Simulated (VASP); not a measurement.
Method: PBE GGA, VASP's PBE PAW potentials (set 64) (plane waves; VASP 6.6.1).

The input files of a VASP run:

**POSCAR**
```
CsSnBr3
1
    5.9107889844    -0.0000000000     0.0000000000
    0.0000000000     5.9107889844     0.0000000000
   -0.0000000000    -0.0000000000     5.9107889844
Cs Sn Br
1 1 3
Direct
  0.0000000000   0.0000000000   0.0000000000
  0.5000000000   0.5000000000   0.5000000000
  0.5000000000   0.0000000000   0.5000000000
  0.0000000000   0.5000000000   0.5000000000
  0.5000000000   0.5000000000   0.0000000000
```

File KPOINTS:
```
Automatic mesh
0
Gamma
4 4 4
0 0 0
```

INCAR:
```
SYSTEM = CsSnBr3
PREC = Accurate
ENCUT = 400
EDIFF = 1E-6
NELM = 100
ALGO = Normal
LREAL = .FALSE.
LASPH = .TRUE.
ISMEAR = 0
SIGMA = 0.05
GGA = PE
LMAXMIX = 4
LWAVE = .FALSE.
LCHARG = .FALSE.
IBRION = 2
ISIF = 3
NSW = 60
EDIFFG = -0.02
```

POTCAR, in this order: Cs_sv Sn_d Br (PBE.64 set). Program: vasp_std.

The resulting files:

OSZICAR:
```
       N       E                     dE             d eps       ncg     rms          rms(c)
DAV:   1     0.361032760614E+03    0.36103E+03   -0.16822E+04   528   0.134E+03
DAV:   2     0.282189897800E+02   -0.33281E+03   -0.32475E+03   644   0.311E+02
DAV:   3    -0.147445267033E+02   -0.42964E+02   -0.42694E+02   590   0.125E+02
DAV:   4    -0.163150921452E+02   -0.15706E+01   -0.15617E+01   648   0.286E+01
DAV:   5    -0.163542613533E+02   -0.39169E-01   -0.39095E-01   634   0.406E+00    0.462E+00
DAV:   6    -0.158274457380E+02    0.52682E+00   -0.10113E+00   718   0.539E+00    0.259E+00
DAV:   7    -0.157825923993E+02    0.44853E-01   -0.41233E-01   668   0.287E+00    0.101E+00
DAV:   8    -0.157915524082E+02   -0.89600E-02   -0.45642E-02   606   0.155E+00    0.171E-01
DAV:   9    -0.157918877581E+02   -0.33535E-03   -0.42908E-03   712   0.470E-01    0.927E-02
DAV:  10    -0.157923110284E+02   -0.42327E-03   -0.84116E-04   610   0.160E-01    0.431E-02
DAV:  11    -0.157923554306E+02   -0.44402E-04   -0.14984E-04   660   0.964E-02    0.806E-03
DAV:  12    -0.157923581084E+02   -0.26778E-05   -0.25223E-05   662   0.560E-02    0.838E-03
DAV:  13    -0.157923579059E+02    0.20253E-06   -0.18962E-06   474   0.894E-03
   1 F= -.15792358E+02 E0= -.15792358E+02  d E =-.157924E+02
```

### OUTCAR
```
------------------------ aborting loop because EDIFF is reached ----------------------------------------
  FORCE on cell =-STRESS in cart. coord.  units (eV):
  Direction    XX          YY          ZZ          XY          YZ          ZX
  --------------------------------------------------------------------------------------
  Total       -0.0573656     -0.0573656     -0.0573656      0.0000000      0.0000000     -0.0000000
  in kB       -0.4450672     -0.4450672     -0.4450672      0.0000000      0.0000000     -0.0000000
  external PRESSURE =      -0.4450672 kB  Pullay stress =       0.0000000 kB
  volume of cell :      206.51
      direct lattice vectors                 reciprocal lattice vectors
     5.910788984  0.000000000  0.000000000     0.169182152  0.000000000  0.000000000
     0.000000000  5.910788984  0.000000000     0.000000000  0.169182152  0.000000000
     0.000000000  0.000000000  5.910788984     0.000000000  0.000000000  0.169182152
  FREE ENERGIE OF THE ION-ELECTRON SYSTEM (eV)
  ---------------------------------------------------
  free  energy   TOTEN  =       -15.7923579059 eV

  energy  without entropy=      -15.7923579059  energy(sigma->0) =      -15.79235791

 reached required accuracy - stopping structural energy minimisation
```
(Selected blocks of OUTCAR.)

The structure comes from a computed database's CsSnBr3 entry (Pm-3m); how it stands against other phases isn't given here. It was relaxed first. The start is the result of an earlier pass.
